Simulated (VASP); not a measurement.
All values below come from PBEsol GGA, VASP's PBE PAW potentials (set 64) (plane waves; VASP).

The input files of a VASP run:

KPOINTS:
```
Automatic mesh
0
Gamma
7 7 7
0 0 0
```

### POSCAR
```
EuS
1
    0.0000000000     2.9850000000     2.9850000000
    2.9850000000     0.0000000000     2.9850000000
    2.9850000000     2.9850000000     0.0000000000
Eu S
1 1
Direct
  0.0000000000   0.0000000000   0.0000000000
  0.5000000000   0.5000000000   0.5000000000
```

**INCAR**
```
SYSTEM = EuS
PREC = Accurate
ENCUT = 400
EDIFF = 1E-6
NELM = 100
ALGO = Normal
LREAL = .FALSE.
LASPH = .TRUE.
ISMEAR = 0
SIGMA = 0.05
GGA = PS
LMAXMIX = 6
LWAVE = .FALSE.
LCHARG = .FALSE.
IBRION = 2
ISIF = 3
NSW = 60
EDIFFG = -0.01
```

POTCAR, in this order: Eu_2 S (PBE.64 set). Program: vasp_std.

Output of the run:

**OUTCAR**
```
 ion  position               nearest neighbor table
   1  0.000  0.000  0.000-   2 2.98   2 2.98   2 2.98   2 2.98   2 2.98   2 2.98
   2  0.500  0.500  0.500-   1 2.98   1 2.98   1 2.98   1 2.98   1 2.98   1 2.98
  LATTYP: Found a face centered cubic cell.
 ALAT       =     5.9700000000
 Subroutine PRICEL returns:
 Original cell was already a primitive cell.
 Subroutine GETGRP returns: Found 48 space group operations
The static configuration has the point symmetry O_h .
The dynamic configuration has the point symmetry O_h .
 Subroutine INISYM returns: Found 48 space group operations
 Subroutine IBZKPT returns following result:
 Found     20 irreducible k-points:

 Following reciprocal coordinates:
            Coordinates               Weight
  0.000000  0.000000  0.000000      1.000000
  0.142857  0.000000  0.000000      8.000000
  0.285714  0.000000  0.000000      8.000000
  0.428571  0.000000  0.000000      8.000000
  0.142857  0.142857  0.000000      6.000000
  0.285714  0.142857  0.000000     24.000000
  0.428571  0.142857  0.000000     24.000000
 -0.428571  0.142857  0.000000     24.000000
 -0.285714  0.142857  0.000000     24.000000
 -0.142857  0.142857  0.000000     12.000000
  0.285714  0.285714  0.000000      6.000000
  0.428571  0.285714  0.000000     24.000000
 -0.428571  0.285714  0.000000     24.000000
 -0.285714  0.285714  0.000000     12.000000
  0.428571  0.428571  0.000000      6.000000
 -0.428571  0.428571  0.000000     12.000000
  0.428571  0.285714  0.142857     24.000000
 -0.428571  0.285714  0.142857     48.000000
 -0.428571  0.428571  0.142857     24.000000
 -0.285714  0.428571  0.142857     24.000000
   k-points           NKPTS =     20   k-points in BZ     NKDIM =     20   number of bands    NBANDS=     11
   number of dos      NEDOS =    301   number of ions     NIONS =      2
   total plane-waves  NPLWV =  21952
   dimension x,y,z NGX =    28 NGY =   28 NGZ =   28
   dimension x,y,z NGXF=    56 NGYF=   56 NGZF=   56
   ions per type =               1   1
   PREC   = accura    normal or accurate (medium, high low for compatibility)
   ISTART =      0    job   : 0-new  1-cont  2-samecut
   ICHARG =      2    charge: 1-file 2-atom 10-const
   ISPIN  =      1    spin polarized calculation?
   LNONCOLLINEAR =      F non collinear calculations
   LSORBIT =      F    spin-orbit coupling
   INIWAV =      1    electr: 0-lowe 1-rand  2-diag
   ENCUT  =  400.0 eV  29.40 Ry    5.42 a.u.   6.88  6.88  6.88*2*pi/ulx,y,z
   NELM   =    100;   NELMIN=  2; NELMDL= -5     # of ELM steps
   EDIFF  = 0.1E-05   stopping-criterion for ELM
   LREAL  =      F    real-space projection
   NLSPLINE    = F    spline interpolate recip. space projectors
   LMAXMIX     =    6 max onsite mixed and CHGCAR
   VOSKOWN=      0    Vosko Wilk Nusair interpolation
   EDIFFG = -.1E-01   stopping-criterion for IOM
   NSW    =     60    number of steps for IOM
   NBLOCK =      1;   KBLOCK =     60    inner block; outer block
   IBRION =      2    ionic relax: 0-MD 1-quasi-New 2-CG
   NFREE  =      1    steps in history (QN), initial steepest desc. (CG)
   ISIF   =      3    stress and relaxation
   ISYM   =      2    0-nonsym 1-usesym 2-fastsym
   TEIN   =    0.0    initial temperature
   TEBEG  =    0.0;   TEEND  =   0.0 temperature during run
   SMASS  =  -3.00    Nose mass-parameter (am)
   PSTRESS=    0.0 pullay stress
   NELECT =      14.0000    total number of electrons
   EFERMI =   0.00;   METHOD = LEGACY
   ISMEAR =     0;   SIGMA  =   0.05  broadening in eV -4-tet -1-fermi 0-gaus
   IALGO  =     38    algorithm
   LDIAG  =      T    sub-space diagonalisation (order eigenvalues)
   IMIX   =      4    mixing-type and parameters
     AMIX     =   0.40;   BMIX     =  1.00
     AMIX_MAG =   1.60;   BMIX_MAG =  1.00
...
```

### OSZICAR
```
       N       E                     dE             d eps       ncg     rms          rms(c)
DAV:   1     0.563249789674E+02    0.56325E+02   -0.51556E+03   480   0.903E+02
DAV:   2    -0.616842088300E+01   -0.62493E+02   -0.58136E+02   655   0.262E+02
DAV:   3    -0.113767770184E+02   -0.52084E+01   -0.50544E+01   712   0.584E+01
DAV:   4    -0.114962563789E+02   -0.11948E+00   -0.11915E+00   698   0.730E+00
DAV:   5    -0.114995096712E+02   -0.32533E-02   -0.32522E-02   727   0.117E+00    0.125E+01
DAV:   6    -0.112365611952E+02    0.26295E+00   -0.80709E-01   696   0.508E+00    0.868E+00
DAV:   7    -0.112432371885E+02   -0.66760E-02   -0.12912E-01   765   0.236E+00    0.292E+00
DAV:   8    -0.112439581884E+02   -0.72100E-03   -0.18147E-02   690   0.900E-01    0.158E-01
DAV:   9    -0.112441006841E+02   -0.14250E-03   -0.57707E-04   562   0.190E-01    0.114E-01
DAV:  10    -0.112442288350E+02   -0.12815E-03   -0.18917E-04   706   0.126E-01    0.624E-02
DAV:  11    -0.112442209956E+02    0.78394E-05   -0.66017E-05   720   0.432E-02    0.194E-02
DAV:  12    -0.112442208001E+02    0.19553E-06   -0.39697E-06   712   0.167E-02
   1 F= -.11244221E+02 E0= -.11244221E+02  d E =-.112442E+02
       N       E                     dE             d eps       ncg     rms          rms(c)
DAV:   1    -0.121376251587E+02   -0.89340E+00   -0.16442E+01   593   0.403E+01    0.821E+00
DAV:   2    -0.114952180148E+02    0.64241E+00   -0.11003E+00   647   0.671E+00    0.307E+00
DAV:   3    -0.113408095129E+02    0.15441E+00   -0.31475E-01   678   0.480E+00    0.186E+00
DAV:   4    -0.113271147057E+02    0.13695E-01   -0.19690E-02   719   0.184E+00    0.122E+00
DAV:   5    -0.113239765316E+02    0.31382E-02   -0.11445E-02   696   0.126E+00    0.288E-01
DAV:   6    -0.113238728557E+02    0.10368E-03   -0.83131E-04   697   0.202E-01    0.432E-02
DAV:   7    -0.113238734066E+02   -0.55091E-06   -0.16831E-05   698   0.384E-02    0.206E-02
DAV:   8    -0.113238728457E+02    0.56089E-06   -0.10923E-06   349   0.903E-03
   2 F= -.11323873E+02 E0= -.11323873E+02  d E =-.796520E-01
       N       E                     dE             d eps       ncg     rms          rms(c)
DAV:   1    -0.113684827932E+02   -0.44609E-01   -0.74723E-01   637   0.849E+00    0.163E+00
DAV:   2    -0.113393426846E+02    0.29140E-01   -0.50899E-02   652   0.143E+00    0.707E-01
DAV:   3    -0.113321508397E+02    0.71918E-02   -0.14424E-02   678   0.104E+00    0.308E-01
DAV:   4    -0.113314993436E+02    0.65150E-03   -0.10230E-03   719   0.419E-01    0.211E-01
DAV:   5    -0.113314189682E+02    0.80375E-04   -0.36892E-04   705   0.220E-01    0.595E-02
DAV:   6    -0.113314095961E+02    0.93720E-05   -0.37765E-05   699   0.432E-02    0.570E-03
DAV:   7    -0.113314091582E+02    0.43794E-06   -0.50222E-07   334   0.889E-03
   3 F= -.11331409E+02 E0= -.11331409E+02  d E =-.871884E-01
```

File OUTCAR:
```
------------------------ aborting loop because EDIFF is reached ----------------------------------------
  FORCE on cell =-STRESS in cart. coord.  units (eV):
  Direction    XX          YY          ZZ          XY          YZ          ZX
  --------------------------------------------------------------------------------------
  Total        0.0043802      0.0043802      0.0043802      0.0000000      0.0000000     -0.0000000
  in kB        0.1455849      0.1455849      0.1455849      0.0000000      0.0000000     -0.0000000
  external PRESSURE =       0.1455849 kB  Pullay stress =       0.0000000 kB
  volume of cell :       48.20
      direct lattice vectors                 reciprocal lattice vectors
     0.000000000  2.888594052  2.888594052    -0.173094589  0.173094589  0.173094589
     2.888594052  0.000000000  2.888594052     0.173094589 -0.173094589  0.173094589
     2.888594052  2.888594052 -0.000000000     0.173094589  0.173094589 -0.173094589
  FREE ENERGIE OF THE ION-ELECTRON SYSTEM (eV)
  ---------------------------------------------------
  free  energy   TOTEN  =       -11.3314091582 eV

  energy  without entropy=      -11.3314091582  energy(sigma->0) =      -11.33140916

 reached required accuracy - stopping structural energy minimisation
```
(Selected blocks of OUTCAR.)

### CONTCAR
```
EuS
   1.00000000000000
     0.0000000000000000    2.8885940518307582    2.8885940518307582
     2.8885940518307582    0.0000000000000000    2.8885940518307582
     2.8885940518307582    2.8885940518307582   -0.0000000000000000
  Eu              S
     1     1
Direct
     0.0000000000000000    0.0000000000000000    0.0000000000000000
     0.5000000000000000    0.5000000000000000    0.5000000000000000
```

OUTCAR:
```
 val. band max:        2.1584835629   @ k =   0.0000   0.0000   0.0000

 cond. band min:       3.9599402847   @ k =   0.4286   0.4286   0.0000


 Fermi energy:         2.4101223473

 k-point     1 :       0.0000    0.0000    0.0000
  band No.  band energies     occupation
      1     -13.6838      2.00000
      2     -13.6838      2.00000
      3     -13.6838      2.00000
      4      -9.0590      2.00000
      5       2.1585      2.00000
      6       2.1585      2.00000
      7       2.1585      2.00000
      8       6.0910      0.00000
      9       6.0910      0.00000
     10       6.0910      0.00000
     11       6.2183      0.00000

 k-point     2 :       0.1429    0.0000    0.0000
  band No.  band energies     occupation
      1     -13.8287      2.00000
      2     -13.6912      2.00000
      3     -13.6912      2.00000
      4      -8.8136      2.00000
      5       1.3275      2.00000
      6       1.7683      2.00000
      7       1.7683      2.00000
      8       6.1238      0.00000
      9       6.4784      0.00000
     10       6.4784      0.00000
     11       7.2292      0.00000

 k-point     3 :       0.2857    0.0000    0.0000
  band No.  band energies     occupation
      1     -14.1173      2.00000
      2     -13.7076      2.00000
      3     -13.7076      2.00000
      4      -8.2769      2.00000
      5       0.0240      2.00000
      6       1.1140      2.00000
      7       1.1140      2.00000
      8       6.4890      0.00000
      9       7.5215      0.00000
     10       7.5215      0.00000
     11       8.9228      0.00000

 k-point     4 :       0.4286    0.0000    0.0000
  band No.  band energies     occupation
      1     -14.3213      2.00000
      2     -13.7207      2.00000
      3     -13.7207      2.00000
      4      -7.8437      2.00000
      5      -0.8146      2.00000
      6       0.7072      2.00000
      7       0.7072      2.00000
      8       7.4303      0.00000
      9       8.9352      0.00000
...
```

The 4f electrons are frozen in the core of the lanthanide potential, so 4f levels, which can set the real gap, and their magnetism are missing. Energy and stress use the plane-wave basis of the starting cell.

The compound is EuS in the rock salt structure. This run relaxes it. Symmetry was kept, so distortions that lower it aren't found.
